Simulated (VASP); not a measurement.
These are PBE GGA, VASP's PBE PAW potentials (set 64) (plane waves; VASP) values and carry that method's errors.

VASP input:

INCAR:
```
# general
SYSTEM  = ZnF2
PREC    = Accurate
ENCUT   = 620
LREAL   = .False.
LASPH   = .True.

# electronic loop
EDIFF   = 1E-6
NELM    = 100
ALGO    = Normal
LMAXMIX = 4

# smearing
ISMEAR  = 0
SIGMA   = 0.05

# functional
GGA     = PE

# ions
IBRION  = 2
NSW     = 40
ISIF    = 3
EDIFFG  = -0.02
PSTRESS = 50

# output
LWAVE   = .False.
LCHARG  = .False.
```

KPOINTS:
```
Automatic mesh
0
Gamma
5 5 7
0 0 0
```

POSCAR:
```
ZnF2
1
    4.7084463394     0.0000000000     0.0000000000
    0.0000000000     4.7084463394     0.0000000000
    0.0000000000     0.0000000000     3.1546134356
Zn F
2 4
Direct
  0.0000000000   0.0000000000   0.0000000000
  0.5000000000   0.5000000000   0.5000000000
  0.3027560211   0.3027560211   0.0000000000
  0.8027560211   0.1972439789   0.5000000000
  0.1972439789   0.8027560211   0.5000000000
  0.6972439789   0.6972439789   1.0000000000
```

POTCAR, in this order: Zn F (PBE.64 set). Program: vasp_std.

The run wrote:

**OSZICAR**
```
       N       E                     dE             d eps       ncg     rms          rms(c)
DAV:   1     0.659355949006E+03    0.65936E+03   -0.30978E+04  1488   0.259E+03
DAV:   2     0.486379991882E+02   -0.61072E+03   -0.58403E+03  1660   0.596E+02
DAV:   3    -0.242135181271E+02   -0.72852E+02   -0.72362E+02  1726   0.209E+02
DAV:   4    -0.259499206935E+02   -0.17364E+01   -0.17346E+01  1705   0.349E+01
DAV:   5    -0.259658133030E+02   -0.15893E-01   -0.15891E-01  1747   0.327E+00    0.147E+01
DAV:   6    -0.231025819496E+02    0.28632E+01   -0.85922E+00  2394   0.475E+01    0.891E+00
DAV:   7    -0.232248821986E+02   -0.12230E+00   -0.23126E+00  1530   0.109E+01    0.553E+00
DAV:   8    -0.232569606942E+02   -0.32078E-01   -0.77592E-01  2352   0.200E+01    0.200E+00
DAV:   9    -0.231884121437E+02    0.68549E-01   -0.20945E-01  2560   0.146E+01    0.398E-01
DAV:  10    -0.231916124564E+02   -0.32003E-02   -0.82366E-02  2250   0.456E+00    0.272E-01
DAV:  11    -0.231912470043E+02    0.36545E-03   -0.10898E-02  2122   0.182E+00    0.998E-02
DAV:  12    -0.231914357144E+02   -0.18871E-03   -0.24339E-03  1593   0.362E-01    0.530E-02
DAV:  13    -0.231913762752E+02    0.59439E-04   -0.19105E-04  1916   0.286E-01    0.112E-02
DAV:  14    -0.231913751675E+02    0.11077E-05   -0.29555E-05  1779   0.205E-01    0.841E-03
DAV:  15    -0.231913750144E+02    0.15307E-06   -0.15404E-05  2219   0.827E-02    0.324E-03
DAV:  16    -0.231913750730E+02   -0.58620E-07   -0.84605E-07   965   0.951E-03
   1 F= -.21008842E+02 E0= -.21008842E+02  d E =-.210088E+02
       N       E                     dE             d eps       ncg     rms          rms(c)
DAV:   1    -0.232018972322E+02   -0.10522E-01   -0.86544E-02  1887   0.406E+00    0.520E-01
DAV:   2    -0.231979136954E+02    0.39835E-02   -0.15906E-02  1805   0.144E+00    0.157E-01
DAV:   3    -0.231976007648E+02    0.31293E-03   -0.45234E-04  1680   0.719E-01    0.857E-02
DAV:   4    -0.231975003293E+02    0.10044E-03   -0.18574E-04  2416   0.260E-01    0.174E-02
DAV:   5    -0.231975010066E+02   -0.67722E-06   -0.56052E-05  1593   0.907E-02    0.537E-03
DAV:   6    -0.231975008607E+02    0.14589E-06   -0.21128E-06   998   0.354E-02
   2 F= -.21008913E+02 E0= -.21008913E+02  d E =-.705190E-04
```

**OUTCAR**
```
------------------------ aborting loop because EDIFF is reached ----------------------------------------
  FORCE on cell =-STRESS in cart. coord.  units (eV):
  Direction    XX          YY          ZZ          XY          YZ          ZX
  --------------------------------------------------------------------------------------
  Total        2.1209299      2.1209299      2.1432621     -0.0000000      0.0000000      0.0000000
  in kB       48.4542926     48.4542926     48.9644878     -0.0000000      0.0000000      0.0000000
  external PRESSURE =      -1.3756423 kB  Pullay stress =      50.0000000 kB
  volume of cell :       70.13
      direct lattice vectors                 reciprocal lattice vectors
     4.711965731 -0.000000000  0.000000000     0.212225652  0.000000000  0.000000000
     0.000000000  4.711965731  0.000000000     0.000000000  0.212225652  0.000000000
     0.000000000  0.000000000  3.158641962     0.000000000  0.000000000  0.316591754
 POSITION                                       TOTAL-FORCE (eV/Angst)
 -----------------------------------------------------------------------------------
      4.71197     -0.00000      0.00000         0.000000      0.000000     -0.000000
      2.35598      2.35598      1.57932         0.000000      0.000000     -0.000000
      1.42700      1.42700      0.00000         0.008082      0.008082     -0.000000
      3.78298      0.92899      1.57932         0.008082     -0.008082     -0.000000
      0.92899      3.78298      1.57932        -0.008082      0.008082     -0.000000
      3.28497      3.28497      0.00000        -0.008082     -0.008082      0.000000
 -----------------------------------------------------------------------------------
    total drift:                                0.000000      0.000000     -0.000000
  FREE ENERGIE OF THE ION-ELECTRON SYSTEM (eV)
  ---------------------------------------------------
  free  energy   TOTEN  =       -23.1975008607 eV

  energy  without entropy=      -23.1975008607  energy(sigma->0) =      -23.19750086
  enthalpy is  TOTEN    =       -21.0089125811 eV   P V=        2.1885882796

 reached required accuracy - stopping structural energy minimisation
```
(Selected blocks of OUTCAR.)

**CONTCAR**
```
ZnF2
   1.00000000000000
     4.7119657310160585   -0.0000000000000000    0.0000000000000000
     0.0000000000000000    4.7119657310160585    0.0000000000000000
     0.0000000000000000    0.0000000000000000    3.1586419623945350
  Zn              F
     2     4
Direct
     1.0000000000000000    0.0000000000000000    0.0000000000000000
     0.5000000000000000    0.5000000000000000    0.5000000000000000
     0.3028449837751835    0.3028449837751835    0.0000000000000000
     0.8028449837751835    0.1971550162248165    0.5000000000000000
     0.1971550162248165    0.8028449837751835    0.5000000000000000
     0.6971550162248165    0.6971550162248165    0.0000000000000000
```

The compound is ZnF2 in the rutile structure. This run relaxes it under an external pressure of 5 GPa. Symmetry was kept, so distortions that lower it aren't found.
